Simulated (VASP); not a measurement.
# CuPb11 (Pb(111)-(r3xr3)R30-Cu surface alloy) in VASP: single point with PBE

Aim: the single point of CuPb11 (Pb(111)-(r3xr3)R30-Cu surface alloy) with PBE.

Program: VASP 6.6.1. These are calculated values, not measurements. Logs are shortened: lines on timing, memory, paths and dates and some standing lists are left out, and cuts for length are marked.

### 1 The cell of the first run

The cell holds a slab with vacuum, 12 atoms: a = 6.062 Å, b = 6.062 Å, c = 25.874 Å, α = 90.00°, β = 90.00°, γ = 60.00°.

### 2 Single point, PBE

Contents of INCAR:

```
PREC = Accurate
ENCUT = 520
EDIFF = 1E-7
ISMEAR = -1
SIGMA = 0.05
LREAL = F
LASPH = T
NELM = 60
ALGO = Normal
ISIF = 2
LWAVE = F
LCHARG = F
LDIPOL = T
IDIPOL = 3
DIPOL = 0.5 0.5 0.496
GGA = PE
NBANDS = 94
KPAR = 4
```

Contents of KPOINTS:

```
regular mesh
0
Gamma
  12 12 1
```

Contents of POSCAR:

```
CuPb11
1.0
    6.0624871134      0.0000000000      0.0000000000
    3.0312435567      5.2502678503      0.0000000000
    0.0000000000      0.0000000000     25.8736514975
Pb Cu
11 1
Direct
    0.0000000000      0.0000000000      0.3285195366
    0.3333333333      0.3333333333      0.3285195366
    0.6666666667      0.6666666667      0.3285195366
    0.0000000017      0.6666666667      0.4389749098
    0.3333333317      0.0000000017      0.4389749098
    0.6666666667      0.3333333317      0.4389749098
    0.0052865687      0.3280467646      0.5596980373
    0.3280467646      0.6666666667      0.5596980373
    0.6666666667      0.0052865687      0.5596980373
    0.0000000000      0.0000000000      0.6656406511
    0.3333333333      0.3333333333      0.6656406511
    0.6666666667      0.6666666667      0.6344368174
```

Potentials or basis: VASP PAW PBE potentials, release 64 (Pb_d, Cu).

The run is started by

```bash
cat potpaw_PBE.64/Pb_d/POTCAR potpaw_PBE.64/Cu/POTCAR > POTCAR
mpirun -np 4 vasp_std > vasp.out
```

OUTCAR:

```text
PREC = Accurate
   ENCUT = 520
   EDIFF = 1E-7
   ISMEAR = -1
   LREAL = F
   LASPH = T
   NELM = 60
   ISIF = 2
   GGA = PE

 ion  position               nearest neighbor table
   1  0.000  0.000  0.329-   4 3.50   6 3.50   5 3.50   3 3.50   2 3.50   3 3.50   2 3.50   3 3.50
                             2 3.50
   2  0.333  0.333  0.329-   5 3.50   4 3.50   6 3.50   3 3.50   1 3.50   3 3.50   1 3.50   1 3.50
                             3 3.50
   3  0.667  0.667  0.329-   2 3.50   1 3.50   2 3.50   1 3.50   1 3.50   2 3.50   5 3.50   6 3.50
                             4 3.50
   4  0.000  0.667  0.439-   6 3.50   5 3.50   5 3.50   6 3.50   1 3.50   2 3.50   3 3.50   5 3.50
                             6 3.50   8 3.70   9 3.73   7 3.73
   5  0.333  0.000  0.439-   4 3.50   4 3.50   6 3.50   6 3.50   2 3.50   1 3.50   3 3.50   6 3.50
                             4 3.50   7 3.70   9 3.73   8 3.73
   6  0.667  0.333  0.439-   4 3.50   5 3.50   5 3.50   4 3.50   1 3.50   2 3.50   3 3.50   5 3.50
                             4 3.50   9 3.70   7 3.73   8 3.73
   7  0.005  0.328  0.560-  12 2.82  10 3.40  11 3.40   8 3.47   9 3.47   8 3.47   9 3.47   9 3.56
                             8 3.56   5 3.70   6 3.73   4 3.73
   8  0.328  0.667  0.560-  12 2.82  10 3.40  11 3.40   7 3.47   9 3.47   9 3.47   7 3.47   7 3.56
                             9 3.56   4 3.70   5 3.73   6 3.73
   9  0.667  0.005  0.560-  12 2.82  10 3.40  11 3.40   8 3.47   7 3.47   8 3.47   7 3.47   7 3.56
                             8 3.56   6 3.70   4 3.73   5 3.73
  10  0.000  0.000  0.666-   8 3.40   7 3.40   9 3.40  11 3.50  11 3.50  11 3.50
  11  0.333  0.333  0.666-   7 3.40   9 3.40   8 3.40  10 3.50  10 3.50  10 3.50
  12  0.667  0.667  0.634-   9 2.82   7 2.82   8 2.82

  LATTYP: Found a hexagonal cell.
 ALAT       =     6.0624871134
 C/A-ratio  =     4.2678278755

  Lattice vectors:

 A1 = (  -3.0312435567,  -5.2502678503,   0.0000000000)
 A2 = (   6.0624871134,   0.0000000000,   0.0000000000)
 A3 = (   0.0000000000,   0.0000000000,  25.8736514975)

Analysis of symmetry for initial positions (statically):
=====================================================================
 Subroutine PRICEL returns:
 Original cell was already a primitive cell.

 Routine SETGRP: Setting up the symmetry group for a
 hexagonal supercell.

 Subroutine GETGRP returns: Found  6 space group operations
 (whereof  3 operations were pure point group operations)
 out of a pool of 24 trial point group operations.

The static configuration has the point symmetry C_3 .
 The point group associated with its full space group is C_3v.

Analysis of symmetry for dynamics (positions and initial velocities):
[... 146 lines left out ...]
     AMIX_MAG =   1.60;   BMIX_MAG =  1.00
  volume/ion in A,a.u.               =      68.63       463.13
  Fermi-wavevector in a.u.,A,eV,Ry     =   0.957943  1.810249 12.485440  0.917654
  Thomas-Fermi vector in A             =   2.087006
   LORBIT       =      0    0 simple, 1 ext, 2 COOP (PROOUT), +10 PAW based schemes
   GGA     = PE    functional components
   LHFCALC =     F    Hartree Fock is set to
   AEXX    =    0.0000 exact exchange contribution
   IVDW    =     0    specifies the selected vdW correction
   LEPSILON=     F    determine dielectric tensor
   LRPA    =     F    only Hartree local field effects (RPA)
 non-spin polarized calculation
  energy-cutoff  :      520.00
  volume of cell :      823.55
 maximum number of plane-waves:     22213
 NGX is ok and might be reduce to    48
   NGX = 23   NGY = 23   NGZ = 97

 dipolmoment           0.000000      0.000000     -0.029392 electrons x Angstroem

 number of electron     165.0000019 magnetization

 dipolmoment           0.000000      0.000000      0.014306 electrons x Angstroem

 Free energy of the ion-electron system (eV)
  ---------------------------------------------------
  ext. energy  EPLUGINS =         0.00000000
  ---------------------------------------------------
  free energy    TOTEN  =       -40.85241257 eV

  energy without entropy =      -40.79981707  energy(sigma->0) =      -40.82611482

 E-fermi :   0.8770     XC(G=0):  -4.9957

 val. band max:        0.8363868567   @ k =   0.4167  -0.0000   0.0000
 cond. band min:       0.8837189057   @ k =   0.5000   0.0000   0.0000
 fundamental gap:      0.0473320490
 Fermi energy:         0.8770152148

 k-point     1 :       0.0000    0.0000    0.0000
  band No.  band energies     occupation
      1     -16.2409      2.00000
      2     -16.2214      2.00000
      3     -16.2214      2.00000
      4     -16.2188      2.00000
      5     -16.1975      2.00000
      6     -16.1951      2.00000
[... 1832 lines left out ...]
     93       3.9506      0.00000
     94       4.0331      0.00000

------------------------ aborting loop because EDIFF is reached ----------------------------------------

 vacuum level on the upper side and lower side of the slab       (xc-potential included)        -0.019        -0.086

  FORCE on cell =-STRESS in cart. coord.  units (eV):
  Direction    XX          YY          ZZ          XY          YZ          ZX
  --------------------------------------------------------------------------------------
  -------------------------------------------------------------------------------------
  Total       -1.9723887     -1.9723887     -0.6404888     -0.0000000      0.0000000      0.0000000
  in kB       -3.8371880     -3.8371880     -1.2460404     -0.0000000      0.0000000      0.0000000
  external PRESSURE =      -2.9734721 kB  Pullay stress =       0.0000000 kB

 VOLUME and BASIS-vectors are now :
 -----------------------------------------------------------------------------
  energy-cutoff  :      520.00
  volume of cell :      823.55
      direct lattice vectors                 reciprocal lattice vectors
     6.062487113  0.000000000  0.000000000     0.164948804 -0.095233237  0.000000000
     3.031243557  5.250267850  0.000000000     0.000000000  0.190466473  0.000000000
     0.000000000  0.000000000 25.873651497     0.000000000  0.000000000  0.038649357

 POSITION                                       TOTAL-FORCE (eV/Angst)
 -----------------------------------------------------------------------------------
      0.00000      0.00000      8.50000         0.000000     -0.000000      0.069796
      3.03124      1.75009      8.50000         0.000000     -0.000000      0.069796
      6.06249      3.50018      8.50000         0.000000     -0.000000      0.060110
      2.02083      3.50018     11.35788        -0.042087     -0.000000     -0.052236
      2.02083      0.00000     11.35788         0.021044     -0.036449     -0.052236
      5.05207      1.75009     11.35788         0.021044      0.036449     -0.052236
      1.02644      1.72233     14.48143        -0.002119      0.003669     -0.046515
      4.00961      3.50018     14.48143         0.004237     -0.000000     -0.046515
      4.05768      0.02776     14.48143        -0.002119     -0.003669     -0.046515
      0.00000      0.00000     17.22255         0.000000     -0.000000      0.037038
      3.03124      1.75009     17.22255         0.000000     -0.000000      0.037038
      6.06249      3.50018     16.41520         0.000000     -0.000000      0.022476
 -----------------------------------------------------------------------------------
    total drift:                                0.000000      0.000002     -0.000395

  FREE ENERGIE OF THE ION-ELECTRON SYSTEM (eV)
  ---------------------------------------------------
  free  energy   TOTEN  =       -40.8524125733 eV

  energy  without entropy=      -40.7998170685  energy(sigma->0) =      -40.82611482

 vacuum level on the upper side and lower side of the slab         4.652         4.584
```

stdout:

```text
POSCAR found type information on POSCAR PbCu
 POSCAR found :  2 types and      12 ions
 scaLAPACK will be used
 LDA part: xc-table for (Slater+PW92), standard interpolation
 POSCAR, INCAR and KPOINTS ok, starting setup
 FFT: planning ... GRIDC
 FFT: planning ... GRID_SOFT
 FFT: planning ... GRID
 WAVECAR not read
 entering main loop
```

It took 31 min on 4 MPI ranks of Intel Xeon Platinum 8375C at 2.90GHz (Ice Lake), shared host; peak memory 1.6 GiB.

Results:

```yaml
Free_energy: -40.8524 eV
Largest_force: 0.070 eV/Å
```

Forces on the atoms (eV/Å):
```
Pb   0.000  0.000  0.070
Pb   0.000  0.000  0.070
Pb   0.000  0.000  0.060
Pb  -0.042  0.000 -0.052
Pb   0.021 -0.036 -0.052
Pb   0.021  0.036 -0.052
Pb  -0.002  0.004 -0.047
Pb   0.004  0.000 -0.047
Pb  -0.002 -0.004 -0.047
Pb   0.000  0.000  0.037
Pb   0.000  0.000  0.037
Cu   0.000  0.000  0.022
```

Caveat: spin-orbit coupling is left out, which moves the levels of the heavy elements.
